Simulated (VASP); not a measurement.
# TiSe under changes of volume

One of the cells (26.642 Å³/atom); the others are scaled copies at fixed shape and fractional positions:

```xyz
4
Lattice="4.2060 0.0000 0.0000 0.0000 4.2060 0.0000 0.0000 0.0000 6.0241" Properties=species:S:1:pos:R:3 pbc="T T T"
Se    0.0000    2.1030    4.5816
Se    2.1030    0.0000    1.4424
Ti    0.0000    0.0000    0.0000
Ti    2.1030    2.1030    0.0000
```

The cell comes from a database or a generator and needn't be the stable form of this composition.

| Item | Value |
| --- | --- |
| Program | VASP 6.6.1 |
| Functional | PBEsol |
| Potentials or basis | VASP PAW PBE potentials, release 64 (Se, Ti_sv) |
| Cutoff | 520 eV |
| k mesh | 7 × 7 × 5 |
| Occupations | fermi-dirac, width 0.05 eV |
| Spin | no spin polarisation |

| volume (Å³/atom) | energy over the lowest point (meV/atom) | pressure (GPa) | largest force (eV/Å) |
| --- | --- | --- | --- |
| 24.553 | 2.95 | 1.8 | 0.435 |
| 25.075 | 0.00 | 0.1 | 0.164 |
| 25.598 | 2.16 | -1.4 | 0.085 |
| 26.642 | 19.73 | -3.9 | 0.529 |
| 27.165 | ? | ? | ? |
| 27.687 | 52.02 | -5.9 | 0.908 |

What does the run at 27.165 Å³/atom give?

Energy over the lowest point 34.23 meV/atom; pressure -5.0 GPa; largest force 0.726 eV/Å.

Worked out: A Birch-Murnaghan fit of order 3 (a polynomial in V^(-2/3)) to the other rows has its minimum at 25.11 Å³/atom with B0 = V·E''(V) = 75 GPa and B' = 4.4 at fixed shape and positions, which overstates the stiffness. It gives 34.25 meV/atom at 27.165 Å³/atom, against the run's 34.23, and -dE/dV = -5.0 GPa, against -5.0.

Energies are extrapolated to zero smearing.

Caveats: the PAW data sets were made with another functional, which shifts forces and pressure a little; this functional lacks dispersion, which binds the layers, so the pressure and a relaxed spacing across them are unreliable.

Run times: 6 timed runs behind this (PBEsol equation of state; inputs of 4 atoms) needed 32 to 36 s of wall time each (median 34 s), on one MPI rank of Intel Xeon 6975P-C (Granite Rapids). Launch command: `mpirun -np 1 vasp_std > vasp.out`. The hosts were shared, so the times are rough.
